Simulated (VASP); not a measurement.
OSZICAR of a VASP run on Ca (space group Fm-3m):

### OSZICAR
```
       N       E                     dE             d eps       ncg     rms          rms(c)
DAV:   1     0.428052483605E+02    0.42805E+02   -0.39005E+03   878   0.664E+02
DAV:   2    -0.109436616348E+01   -0.43900E+02   -0.43711E+02   907   0.184E+02
DAV:   3    -0.192701942456E+01   -0.83265E+00   -0.82630E+00  1377   0.247E+01
DAV:   4    -0.194162940340E+01   -0.14610E-01   -0.14602E-01  1285   0.271E+00
DAV:   5    -0.194179345726E+01   -0.16405E-03   -0.16396E-03  1386   0.185E-01    0.222E+00
DAV:   6    -0.193981842973E+01    0.19750E-02   -0.11875E-02  1040   0.127E+00    0.137E+00
DAV:   7    -0.194259199931E+01   -0.27736E-02   -0.14501E-02  1057   0.147E+00    0.979E-02
DAV:   8    -0.194216342312E+01    0.42858E-03   -0.24108E-03  1027   0.516E-01    0.192E-02
DAV:   9    -0.194218057988E+01   -0.17157E-04   -0.14873E-04  1312   0.777E-02    0.966E-03
DAV:  10    -0.194218248876E+01   -0.19089E-05   -0.15219E-05  1152   0.454E-02    0.414E-03
DAV:  11    -0.194218223588E+01    0.25288E-06   -0.12757E-06  1078   0.133E-02
   1 F= -.19421822E+01 E0= -.19194106E+01  d E =-.455433E-01
```

Question: Which electronic solver shows in the log?

Answer: It is blocked Davidson (ALGO = Normal, or the opening steps of other solvers). The INCAR had ALGO = Normal.

Question: Can the final energy be trusted as converged?

Answer: The electronic loop converged: the last energy change is below EDIFF. That doesn't show convergence with cutoff or k-mesh. The run had EDIFF = 1E-6, NELM = 100 (PBE GGA, plane waves, VASP's PBE PAW potentials (set 64)).

The structure is a computed database's Ca entry with its cell rescaled, and is stretched here (pressure about -1.6 GPa); how it stands against other phases isn't given here. The cell was not relaxed at this level.
